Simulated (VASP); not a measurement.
Computed with PBEsol GGA, VASP's PBE PAW potentials (set 64) (plane waves; VASP).

VASP input:

File POSCAR:
```
TiO2
8.9864110
  0.5600400427   0.0000000000   0.0000000000
  0.0000000000   1.0000000000   0.0000000000
  0.0000000000   0.0000000000   0.5937569515
Ti O
8 16
direct
  0.1379100000   0.3710300000   0.4025800000
  0.8620900000   0.6289700000   0.5974200000
  0.3620900000   0.6289700000   0.9025800000
  0.6379100000   0.3710300000   0.0974200000
  0.6379100000   0.1289700000   0.5974200000
  0.3620900000   0.8710300000   0.4025800000
  0.8620900000   0.8710300000   0.0974200000
  0.1379100000   0.1289700000   0.9025800000
  0.4647100000   0.2697100000   0.3899900000
  0.5352900000   0.7302900000   0.6100100000
  0.0352900000   0.7302900000   0.8899900000
  0.9647100000   0.2697100000   0.1100100000
  0.9647100000   0.2302900000   0.6100100000
  0.0352900000   0.7697100000   0.3899900000
  0.5352900000   0.7697100000   0.1100100000
  0.4647100000   0.2302900000   0.8899900000
  0.8166300000   0.0104800000   0.8511900000
  0.1833700000   0.9895200000   0.1488100000
  0.6833700000   0.9895200000   0.3511900000
  0.3166300000   0.0104800000   0.6488100000
  0.3166300000   0.4895200000   0.1488100000
  0.6833700000   0.5104800000   0.8511900000
  0.1833700000   0.5104800000   0.6488100000
  0.8166300000   0.4895200000   0.3511900000
```

**KPOINTS**
```
kpoints
0
Gamma
  4 4 4
0 0 0
```

### INCAR
```
LASPH  =  T   # aspherical one-centre terms
EDIFF  =  1E-6   # SCF stop (eV)
LREAL  =  Auto
ISIF  =  2   # forces and stress, cell fixed
ISMEAR  =  0   # Gaussian
LMAXMIX  =  4   # l cut-off of mixed one-centre charges
SYSTEM  =  TiO2
NELM  =  100   # most electronic steps
LCHARG  =  F
PREC  =  Accurate
SIGMA  =  0.01   # width (eV)
LWAVE  =  F
ENCUT  =  280   # plane-wave cut-off (eV)
GGA  =  PS
ALGO  =  Normal   # blocked Davidson
```

POTCAR, in this order: Ti_sv O (PBE.64 set). Program: vasp_std.

Output of the run:

**OSZICAR**
```
       N       E                     dE             d eps       ncg     rms          rms(c)
DAV:   1     0.244131567183E+04    0.24413E+04   -0.65883E+04  6218   0.136E+03
DAV:   2     0.236368373547E+03   -0.22049E+04   -0.20941E+04  6355   0.495E+02
DAV:   3    -0.240006364764E+03   -0.47637E+03   -0.46610E+03  7409   0.215E+02
DAV:   4    -0.277488155790E+03   -0.37482E+02   -0.37406E+02  8876   0.630E+01
DAV:   5    -0.279690047963E+03   -0.22019E+01   -0.22012E+01  9497   0.128E+01    0.697E+01
DAV:   6    -0.226701023463E+03    0.52989E+02   -0.28145E+02  8715   0.921E+01    0.267E+01
DAV:   7    -0.226728341898E+03   -0.27318E-01   -0.34741E+01  8916   0.215E+01    0.164E+01
DAV:   8    -0.226523975868E+03    0.20437E+00   -0.61361E+00  8507   0.122E+01    0.479E+00
DAV:   9    -0.226392797072E+03    0.13118E+00   -0.28913E+00  8622   0.851E+00    0.244E+00
DAV:  10    -0.226349422029E+03    0.43375E-01   -0.37459E-01  9229   0.252E+00    0.302E-01
DAV:  11    -0.226349558414E+03   -0.13638E-03   -0.20437E-02  8483   0.578E-01    0.136E-01
DAV:  12    -0.226349471117E+03    0.87297E-04   -0.21951E-03  8401   0.189E-01    0.624E-02
DAV:  13    -0.226349435821E+03    0.35295E-04   -0.40527E-04  9361   0.713E-02    0.347E-02
DAV:  14    -0.226349435341E+03    0.47986E-06   -0.10474E-04  9206   0.532E-02    0.127E-02
DAV:  15    -0.226349435972E+03   -0.63037E-06   -0.29218E-05  8572   0.255E-02    0.105E-02
DAV:  16    -0.226349436706E+03   -0.73412E-06   -0.11700E-05  7468   0.185E-02    0.450E-03
DAV:  17    -0.226349436575E+03    0.13087E-06   -0.12886E-06  4300   0.681E-03
   1 F= -.22634944E+03 E0= -.22634944E+03  d E =-.176754E-77
```

### OUTCAR
```
------------------------ aborting loop because EDIFF is reached ----------------------------------------
  FORCE on cell =-STRESS in cart. coord.  units (eV):
  Direction    XX          YY          ZZ          XY          YZ          ZX
  --------------------------------------------------------------------------------------
  Total      -78.4868752    -78.2770531    -80.0036746      0.0000000      0.0000000      0.0000000
  in kB     -521.0999138   -519.7068367   -531.1704390      0.0000000      0.0000000      0.0000000
  external PRESSURE =    -523.9923965 kB  Pullay stress =       0.0000000 kB
  volume of cell :      241.32
      direct lattice vectors                 reciprocal lattice vectors
     5.032750000  0.000000000  0.000000000     0.198698525  0.000000000  0.000000000
     0.000000000  8.986411000  0.000000000     0.000000000  0.111279130  0.000000000
     0.000000000  0.000000000  5.335744000     0.000000000  0.000000000  0.187415288
 POSITION                                       TOTAL-FORCE (eV/Angst)
 -----------------------------------------------------------------------------------
      0.69407      3.33423      2.14806        -0.009028     -0.212403     -0.159506
      4.33868      5.65218      3.18768         0.009028      0.212403      0.159506
      1.82231      5.65218      4.81594         0.009028      0.212403     -0.159506
      3.21044      3.33423      0.51981        -0.009028     -0.212403      0.159506
      3.21044      1.15898      3.18768        -0.009028      0.212403      0.159506
      1.82231      7.82743      2.14806         0.009028     -0.212403     -0.159506
      4.33868      7.82743      0.51981         0.009028     -0.212403      0.159506
      0.69407      1.15898      4.81594        -0.009028      0.212403     -0.159506
      2.33877      2.42372      2.08089         0.198841     -0.154111     -0.002208
      2.69398      6.56269      3.25486        -0.198841      0.154111      0.002208
      0.17761      6.56269      4.74876        -0.198841      0.154111     -0.002208
      4.85514      2.42372      0.58699         0.198841     -0.154111      0.002208
      4.85514      2.06948      3.25486         0.198841      0.154111      0.002208
      0.17761      6.91693      2.08089        -0.198841     -0.154111     -0.002208
      2.69398      6.91693      0.58699        -0.198841     -0.154111      0.002208
      2.33877      2.06948      4.74876         0.198841      0.154111     -0.002208
      4.10989      0.09418      4.54173        -0.421261     -0.041927     -0.332974
      0.92286      8.89223      0.79401         0.421261      0.041927      0.332974
      3.43923      8.89223      1.87386         0.421261      0.041927     -0.332974
      1.59352      0.09418      3.46188        -0.421261     -0.041927      0.332974
      1.59352      4.39903      0.79401        -0.421261      0.041927      0.332974
      3.43923      4.58738      4.54173         0.421261     -0.041927     -0.332974
      0.92286      4.58738      3.46188         0.421261     -0.041927      0.332974
      4.10989      4.39903      1.87386        -0.421261      0.041927     -0.332974
 -----------------------------------------------------------------------------------
    total drift:                                0.000000     -0.000000      0.000000
  FREE ENERGIE OF THE ION-ELECTRON SYSTEM (eV)
  ---------------------------------------------------
  free  energy   TOTEN  =      -226.3494365751 eV

  energy  without entropy=     -226.3494365751  energy(sigma->0) =     -226.34943658
```
(Selected blocks of OUTCAR.)

At this cut-off the large negative pressure is mostly Pulay error, which pulls relaxed volumes low: a compressed cell like this one should push outwards.

The structure is brookite TiO2 (Pbca) from a computed database, with the cell scaled to below its equilibrium volume. The cell was not relaxed at this level. The run is one of a series of settings (ENCUT = 280, KPOINTS 4×4×4 Γ-centred mesh against the base run), some of them coarse on purpose.
